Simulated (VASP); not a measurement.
Given:

```yaml
crystal:
  lattice:
    - [4.07297, -2.34186, 0.00000]
    - [4.07297, 2.34186, 0.00000]
    - [2.85826, 0.00000, 3.81417]
  atoms:
    - { symbol: Bi, position: [0.23400, 0.23400, 0.23400] }
    - { symbol: Bi, position: [0.77174, 0.77174, 0.76600] }
```

These are PBE GGA, VASP's PBE PAW potentials (set 64) (plane waves; VASP 6.6.1) values and carry that method's errors. Settings: EDIFF = 1E-3, 400 eV cut-off, 9×9×9 Γ-centred mesh, first-order Methfessel-Paxton smearing of 0.10 eV, potentials Bi_d.

Problem. Predict the energy per atom (σ→0), largest force.

Solution. 
| Property | Value |
|---|---|
| energy per atom (σ→0) | -373.7 kJ/mol of atoms |
| largest force | 0.00756 Ha/bohr |

The compound is Bi in the a7 structure. The cell was not relaxed at this level. The run is one of a series of settings (EDIFF = 1E-3 against the base run), some of them coarse on purpose.
